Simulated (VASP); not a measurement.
# Si (a cell with a defect) in VASP: single point with PBE+D3(BJ)

Aim: the single point of Si (a cell with a defect) with PBE+D3(BJ).

Program: VASP 6.6.1. These are calculated values, not measurements. Logs are shortened: lines on timing, memory, paths and dates and some standing lists are left out, and cuts for length are marked.

### Step 1. The cell of the first run

The cell holds a defect, 63 atoms: a = 10.860 Å, b = 10.860 Å, c = 10.860 Å, α = 90.00°, β = 90.00°, γ = 90.00°.

### Step 2. Single point, PBE+D3(BJ)

File INCAR:

```
SYSTEM = Si
ALGO = Normal
EDIFF = 1E-6
ENCUT = 520
GGA = PE
ISIF = 2
ISMEAR = 0
IVDW = 12
LASPH = .TRUE.
LCHARG = .TRUE.
LELF = .TRUE.
LREAL = Auto
LVHAR = .TRUE.
LWAVE = .FALSE.
NBANDS = 163
NELM = 80
PREC = Accurate
SIGMA = 0.02
```

File KPOINTS:

```
k-points
0
G
  1 1 1
  0 0 0
```

File POSCAR:

```
Si
1.0
   10.8600000000      0.0000000000      0.0000000000
    0.0000000000     10.8600000000      0.0000000000
    0.0000000000      0.0000000000     10.8600000000
Si
63
Direct
    0.5001244936     -0.0001244936     -0.0001244936
    0.6253524862      0.1252412523      0.1252412523
    0.7510168508      0.2498997238      0.0010168508
    0.8774395948      0.3755264273      0.1274395948
    0.7510168508      0.0010168508      0.2498997238
    0.8774395948      0.1274395948      0.3755264273
   -0.0001002762      0.0010168508      0.0010168508
    0.1255264273      0.1274395948      0.1274395948
    0.2498076427      0.2501923573      0.0000315838
    0.3725604052      0.3744735727      0.1274395948
    0.4989831492      0.5001002762      0.0010168508
    0.6246475138      0.6247587477      0.1252412523
    0.7498755064      0.7501244936     -0.0001244936
    0.8752412523      0.8753524862      0.1252412523
    0.2498076427      0.0000315838      0.2501923573
    0.3725604052      0.1274395948      0.3744735727
    0.4999684162      0.2501923573      0.2501923573
    0.6250000000      0.3750000000      0.3750000000
    0.7500315838      0.4998076427      0.2501923573
    0.8774395948      0.6225604052      0.3744735727
    0.4989831492      0.0010168508      0.5001002762
    0.6246475138      0.1252412523      0.6247587477
    0.7500315838      0.2501923573      0.4998076427
    0.8774395948      0.3744735727      0.6225604052
    0.7498755064     -0.0001244936      0.7501244936
    0.8752412523      0.1252412523      0.8753524862
    0.0001923573      0.4998076427      0.0000315838
    0.1244735727      0.6225604052      0.1274395948
    0.2501002762      0.7489831492      0.0010168508
    0.3747587477      0.8746475138      0.1252412523
    0.0067495396      0.2567495396      0.2567495396
    0.0067495396      0.4932504604      0.4932504604
    0.2432504604      0.4932504604      0.2567495396
    0.3725604052      0.6225604052      0.3755264273
    0.4989831492      0.7489831492      0.2498997238
    0.6250000000      0.8750000000      0.3750000000
    0.0001923573      0.0000315838      0.4998076427
    0.1244735727      0.1274395948      0.6225604052
    0.2432504604      0.2567495396      0.4932504604
    0.3725604052      0.3755264273      0.6225604052
    0.4999684162      0.4998076427      0.4998076427
    0.6253524862      0.6247587477      0.6247587477
    0.7510168508      0.7489831492      0.5001002762
    0.8752412523      0.8746475138      0.6247587477
    0.2501002762      0.0010168508      0.7489831492
    0.3747587477      0.1252412523      0.8746475138
    0.4989831492      0.2498997238      0.7489831492
    0.6250000000      0.3750000000      0.8750000000
    0.7510168508      0.5001002762      0.7489831492
    0.8752412523      0.6247587477      0.8746475138
    0.0001923573      0.7499684162      0.2501923573
    0.1250000000      0.8750000000      0.3750000000
    0.1255264273      0.6225604052      0.6225604052
    0.2498076427      0.7499684162      0.4998076427
    0.3747587477      0.8753524862      0.6247587477
    0.0001923573      0.2501923573      0.7499684162
    0.1250000000      0.3750000000      0.8750000000
    0.2498076427      0.4998076427      0.7499684162
    0.3747587477      0.6247587477      0.8753524862
    0.5001244936      0.7501244936      0.7501244936
    0.6250000000      0.8750000000      0.8750000000
   -0.0001002762      0.7489831492      0.7489831492
    0.1250000000      0.8750000000      0.8750000000
```

Potentials or basis: VASP PAW PBE potentials, release 64 (Si).

Run with:

```sh
> cat potpaw_PBE.64/Si/POTCAR > POTCAR
> mpirun -np 1 vasp_gam > vasp.out
```

OUTCAR:

```text
SYSTEM = Si
   EDIFF = 1E-6
   ENCUT = 520
   GGA = PE
   ISIF = 2
   ISMEAR = 0
   IVDW = 12
   LASPH = .TRUE.
   LREAL = Auto
   NELM = 80
   PREC = Accurate
 IVDW          = 12

 ion  position               nearest neighbor table
   1  0.500  1.000  1.000-  61 2.35  30 2.36  46 2.36   2 2.36
   2  0.625  0.125  0.125-   3 2.35   5 2.35  17 2.35   1 2.36
   3  0.751  0.250  0.001-   2 2.35  26 2.35  48 2.36   4 2.37
   4  0.877  0.376  0.127-  19 2.35  27 2.35  31 2.37   3 2.37
   5  0.751  0.001  0.250-   2 2.35  14 2.35  36 2.36   6 2.37
   6  0.877  0.127  0.376-  23 2.35  37 2.35  31 2.37   5 2.37
[... 22 lines left out ...]
  29  0.250  0.749  0.001-  30 2.35  59 2.35  63 2.36  28 2.37
  30  0.375  0.875  0.125-  29 2.35  35 2.35  15 2.35   1 2.36
  31  0.007  0.257  0.257-   4 2.37   6 2.37   8 2.37
  32  0.007  0.493  0.493-  20 2.37  24 2.37  53 2.37
  33  0.243  0.493  0.257-  10 2.37  28 2.37  34 2.37
  34  0.373  0.623  0.376-  41 2.35  54 2.35  33 2.37  35 2.37
  35  0.499  0.749  0.250-  12 2.35  30 2.35  36 2.36  34 2.37
  36  0.625  0.875  0.375-   5 2.36  21 2.36  35 2.36  43 2.36
  37  0.000  0.000  0.500-   6 2.35  38 2.35  52 2.35  44 2.35
  38  0.124  0.127  0.623-  37 2.35  56 2.35  39 2.37  45 2.37
  39  0.243  0.257  0.493-  16 2.37  38 2.37  40 2.37
  40  0.373  0.376  0.623-  41 2.35  58 2.35  39 2.37  47 2.37
  41  0.500  0.500  0.500-  34 2.35  40 2.35  18 2.35  42 2.35
  42  0.625  0.625  0.625-  43 2.35  49 2.35  41 2.35  60 2.36
  43  0.751  0.749  0.500-  42 2.35  44 2.35  36 2.36  20 2.37
  44  0.875  0.875  0.625-  43 2.35  62 2.35  37 2.35  25 2.36
  45  0.250  0.001  0.749-  46 2.35  55 2.35  63 2.36  38 2.37
[... 16 lines left out ...]
  62  1.000  0.749  0.749-  44 2.35  50 2.35  63 2.36  53 2.37
  63  0.125  0.875  0.875-   7 2.36  29 2.36  45 2.36  62 2.36

  LATTYP: Found a simple cubic cell.
 ALAT       =    10.8600000000

  Lattice vectors:

 A1 = (  10.8600000000,   0.0000000000,   0.0000000000)
 A2 = (   0.0000000000,  10.8600000000,   0.0000000000)
 A3 = (   0.0000000000,   0.0000000000,  10.8600000000)

Analysis of symmetry for initial positions (statically):
=====================================================================
 Subroutine PRICEL returns:
 Original cell was already a primitive cell.

 Routine SETGRP: Setting up the symmetry group for a
 simple cubic supercell.

 Subroutine GETGRP returns: Found 24 space group operations
 (whereof  2 operations were pure point group operations)
 out of a pool of 48 trial point group operations.

The static configuration has the point symmetry C_1h.
 The point group associated with its full space group is T_d .

Analysis of symmetry for dynamics (positions and initial velocities):
=====================================================================
 Subroutine PRICEL returns:
 Original cell was already a primitive cell.

 Routine SETGRP: Setting up the symmetry group for a
 simple cubic supercell.

 Subroutine GETGRP returns: Found 24 space group operations
 (whereof  2 operations were pure point group operations)
 out of a pool of 48 trial point group operations.

The dynamic configuration has the point symmetry C_1h.
 The point group associated with its full space group is T_d .

 Subroutine INISYM returns: Found 24 space group operations
 (whereof  2 operations are pure point group operations),
 and found     1 'primitive' translations

----------------------------------------------------------------------------------------

                                     Primitive cell

  volume of cell :    1280.8241

  direct lattice vectors                    reciprocal lattice vectors
    10.860000000  0.000000000  0.000000000     0.092081031  0.000000000  0.000000000
     0.000000000 10.860000000  0.000000000     0.000000000  0.092081031  0.000000000
     0.000000000  0.000000000 10.860000000     0.000000000  0.000000000  0.092081031

  length of vectors
    10.860000000 10.860000000 10.860000000     0.092081031  0.092081031  0.092081031

  position of ions in fractional coordinates (direct lattice)
     0.500124494  0.999875506  0.999875506
     0.625352486  0.125241252  0.125241252
     0.751016851  0.249899724  0.001016851
     0.877439595  0.375526427  0.127439595
     0.751016851  0.001016851  0.249899724
     0.877439595  0.127439595  0.375526427
[... 55 lines left out ...]
     0.999899724  0.748983149  0.748983149
     0.125000000  0.875000000  0.875000000

  ion indices of the primitive-cell ions
   primitive index   ion index
                 1           1
                 2           2
                 3           3
                 4           4
                 5           5
                 6           6
[... 55 lines left out ...]
                62          62
                63          63

----------------------------------------------------------------------------------------

 KPOINTS: k-points

Automatic generation of k-mesh.
 Grid dimensions read from file:
 generate k-points for:    1    1    1

 Generating k-lattice:

  Cartesian coordinates                     Fractional coordinates (reciprocal lattice)
     0.092081031  0.000000000  0.000000000     1.000000000  0.000000000  0.000000000
     0.000000000  0.092081031  0.000000000     0.000000000  1.000000000  0.000000000
     0.000000000  0.000000000  0.092081031     0.000000000  0.000000000  1.000000000

  Length of vectors
     0.092081031  0.092081031  0.092081031

  Shift w.r.t. Gamma in fractional coordinates (k-lattice)
     0.000000000  0.000000000  0.000000000

 Subroutine IBZKPT returns following result:
 ===========================================

 Found      1 irreducible k-points:

 Following reciprocal coordinates:
            Coordinates               Weight
  0.000000  0.000000  0.000000      1.000000
   k-points           NKPTS =      1   k-points in BZ     NKDIM =      1   number of bands    NBANDS=    163
   number of dos      NEDOS =    301   number of ions     NIONS =     63
   total plane-waves  NPLWV = 592704
   dimension x,y,z NGX =    84 NGY =   84 NGZ =   84
   dimension x,y,z NGXF=   168 NGYF=  168 NGZF=  168
   ions per type =              63
   NGX,Y,Z   is equivalent  to a cutoff of  12.86, 12.86, 12.86 a.u.
   NGXF,Y,Z  is equivalent  to a cutoff of  25.72, 25.72, 25.72 a.u.
 SYSTEM =  Si
   PREC   = accura    normal or accurate (medium, high low for compatibility)
   ISTART =      0    job   : 0-new  1-cont  2-samecut
   ICHARG =      2    charge: 1-file 2-atom 10-const
   ISPIN  =      1    spin polarized calculation?
   LNONCOLLINEAR =      F non collinear calculations
   LSORBIT =      F    spin-orbit coupling
   LASPH  =      T    aspherical Exc in radial PAW
   ENCUT  =  520.0 eV  38.22 Ry    6.18 a.u.  20.19 20.19 20.19*2*pi/ulx,y,z
   NELM   =     80;   NELMIN=  2; NELMDL= -5     # of ELM steps
   EDIFF  = 0.1E-05   stopping-criterion for ELM
   LREAL  =      T    real-space projection
   EDIFFG = 0.1E-04   stopping-criterion for IOM
   NSW    =      0    number of steps for IOM
[... 5 lines left out ...]
   TEBEG  =    0.0;   TEEND  =   0.0 temperature during run
   PSTRESS=    0.0 pullay stress
   NELECT =     252.0000    total number of electrons
   NUPDOWN=      -1.0000    fix difference up-down
   EMIN   =  10.00;   EMAX   =-10.00  energy-range for DOS
   EFERMI =   0.00;   METHOD = LEGACY
   ISMEAR =     0;   SIGMA  =   0.02  broadening in eV -4-tet -1-fermi 0-gaus
   EFERMI_NEDOS =   21; number of points for ismear=-14 and -15
   IALGO  =     38    algorithm
   IMIX   =      4    mixing-type and parameters
     AMIX     =   0.40;   BMIX     =  1.00
     AMIX_MAG =   1.60;   BMIX_MAG =  1.00
  volume/ion in A,a.u.               =      20.33       137.20
  Fermi-wavevector in a.u.,A,eV,Ry     =   0.952164  1.799329 12.335269  0.906617
  Thomas-Fermi vector in A             =   2.080702
   LORBIT       =      0    0 simple, 1 ext, 2 COOP (PROOUT), +10 PAW based schemes
   GGA     = PE    functional components
   LHFCALC =     F    Hartree Fock is set to
   AEXX    =    0.0000 exact exchange contribution
   IVDW    =    12    specifies the selected vdW correction
   LEPSILON=     F    determine dielectric tensor
   LRPA    =     F    only Hartree local field effects (RPA)
 non-spin polarized calculation
 Gauss-broadening in eV      SIGMA  =   0.02
  energy-cutoff  :      520.00
  volume of cell :     1280.82
 maximum number of plane-waves:     17229
 NGX is ok and might be reduce to    84
   NGX = 41   NGY = 41   NGZ = 41

 number of electron     251.9999979 magnetization

 Free energy of the ion-electron system (eV)
  ---------------------------------------------------
  ext. energy  EPLUGINS =         0.00000000
  ---------------------------------------------------
  free energy    TOTEN  =      -331.89510540 eV

  energy without entropy =     -331.86425294  energy(sigma->0) =     -331.87967917

 E-fermi :   6.2973     XC(G=0):  -9.3382

 val. band max:        5.4193440784   @ k =   0.0000   0.0000   0.0000
 cond. band min:       6.3033649223   @ k =   0.0000   0.0000   0.0000
 fundamental gap:      0.8840208438
 Fermi energy:         6.2972735185

 k-point     1 :       0.0000    0.0000    0.0000
  band No.  band energies     occupation
      1      -6.2055      2.00000
      2      -5.1565      2.00000
      3      -5.1565      2.00000
      4      -5.1431      2.00000
      5      -5.1431      2.00000
      6      -5.1431      2.00000
[... 130 lines left out ...]
    137       6.9193      0.00000
    138       6.9565      0.00000
 [bands above 138 left out]

------------------------ aborting loop because EDIFF is reached ----------------------------------------

 Edisp (eV)  -19.96750

 E6    (eV) :   -11.6896

 E8    (eV) :    -8.2779

  FORCE on cell =-STRESS in cart. coord.  units (eV):
  Direction    XX          YY          ZZ          XY          YZ          ZX
  --------------------------------------------------------------------------------------
  -------------------------------------------------------------------------------------
  Total      -4.58088    -4.58088    -4.58088     0.00000     0.00000     0.00000
  in kB      -5.73020    -5.73020    -5.73020     0.00000     0.00000     0.00000
  external pressure =       -5.73 kB  Pullay stress =        0.00 kB

 VOLUME and BASIS-vectors are now :
 -----------------------------------------------------------------------------
  energy-cutoff  :      520.00
  volume of cell :     1280.82
      direct lattice vectors                 reciprocal lattice vectors
    10.860000000  0.000000000  0.000000000     0.092081031  0.000000000  0.000000000
     0.000000000 10.860000000  0.000000000     0.000000000  0.092081031  0.000000000
     0.000000000  0.000000000 10.860000000     0.000000000  0.000000000  0.092081031

 POSITION                                       TOTAL-FORCE (eV/Angst)
 -----------------------------------------------------------------------------------
      5.43135     10.85865     10.85865        -0.001555      0.001555      0.001555
      6.79133      1.36012      1.36012        -0.022191     -0.007760     -0.007760
      8.15604      2.71391      0.01104        -0.007285     -0.003327     -0.007285
      9.52899      4.07822      1.38399         0.023480      0.010595      0.023480
      8.15604      0.01104      2.71391        -0.007285     -0.007285     -0.003327
      9.52899      1.38399      4.07822         0.023480      0.023480      0.010595
[... 55 lines left out ...]
     10.85891      8.13396      8.13396        -0.003327      0.007285      0.007285
      1.35750      9.50250      9.50250        -0.000000      0.000000      0.000000
 -----------------------------------------------------------------------------------
    total drift:                                0.000000      0.000000      0.000000

  FREE ENERGIE OF THE ION-ELECTRON SYSTEM (eV)
  ---------------------------------------------------
  free  energy   TOTEN  =      -351.8626036767 eV

  energy  without entropy=     -351.8317512128  energy(sigma->0) =     -351.84717744
```

Wall time 12 min (1 thread of Intel Xeon 8259CL, shared host); peak memory 0.99 GiB.

What came out:

```yaml
Free_energy: -351.8626 eV
Pressure: -0.6 GPa
Largest_force: 0.035 eV/Å
Band_gap_on_the_k_mesh: zero (filled and empty bands touch)
Dispersion_energy_per_atom: -0.317 eV
```

Forces on the atoms (eV/Å):
```
Si  -0.002  0.002  0.002
Si  -0.022 -0.008 -0.008
Si  -0.007 -0.003 -0.007
Si   0.023  0.011  0.023
Si  -0.007 -0.007 -0.003
Si   0.023  0.023  0.011
Si  -0.003 -0.007 -0.007
Si   0.011  0.023  0.023
Si  -0.011  0.011  0.001
Si  -0.023 -0.011  0.023
Si   0.007  0.003 -0.007
Si   0.022  0.008 -0.008
Si   0.002 -0.002  0.002
Si  -0.008 -0.022 -0.008
Si  -0.011  0.001  0.011
Si  -0.023  0.023 -0.011
Si  -0.001  0.011  0.011
Si   0.000  0.000  0.000
Si   0.001 -0.011  0.011
Si   0.023 -0.023 -0.011
Si   0.007 -0.007  0.003
Si   0.022 -0.008  0.008
Si   0.001  0.011 -0.011
Si   0.023 -0.011 -0.023
Si   0.002  0.002 -0.002
Si  -0.008 -0.008 -0.022
Si   0.011 -0.011  0.001
Si  -0.011 -0.023  0.023
Si   0.003  0.007 -0.007
Si   0.008  0.022 -0.008
Si  -0.020 -0.020 -0.020
Si  -0.020  0.020  0.020
Si   0.020  0.020 -0.020
Si  -0.023 -0.023  0.011
Si   0.007  0.007 -0.003
Si   0.000  0.000  0.000
Si   0.011  0.001 -0.011
Si  -0.011  0.023 -0.023
Si   0.020 -0.020  0.020
Si  -0.023  0.011 -0.023
Si  -0.001 -0.011 -0.011
Si  -0.022  0.008  0.008
Si  -0.007  0.007  0.003
Si  -0.008  0.022  0.008
Si   0.003 -0.007  0.007
Si   0.008 -0.008  0.022
Si   0.007 -0.003  0.007
Si   0.000  0.000  0.000
Si  -0.007  0.003  0.007
Si  -0.008  0.008  0.022
Si   0.011 -0.001  0.011
Si   0.000  0.000  0.000
Si   0.011 -0.023 -0.023
Si  -0.011 -0.001 -0.011
Si   0.008 -0.022  0.008
Si   0.011  0.011 -0.001
Si   0.000  0.000  0.000
Si  -0.011 -0.011 -0.001
Si   0.008  0.008 -0.022
Si  -0.002 -0.002 -0.002
Si   0.000  0.000  0.000
Si  -0.003  0.007  0.007
Si   0.000  0.000  0.000
```

Levels at points of the mesh, in eV from the Fermi level:
```csv
k point,band 122,band 123,band 124,band 125,band 126,band 127,band 128,band 129
"(0.00, 0.00, 0.00)",-1.74,-0.88,-0.88,-0.88,0.01,0.01,0.01,0.15
```

Caveat: the k points lie up to 0.58 Å⁻¹ apart.

The gap in the log of VASP goes by the Fermi energy; the results here count the filled bands.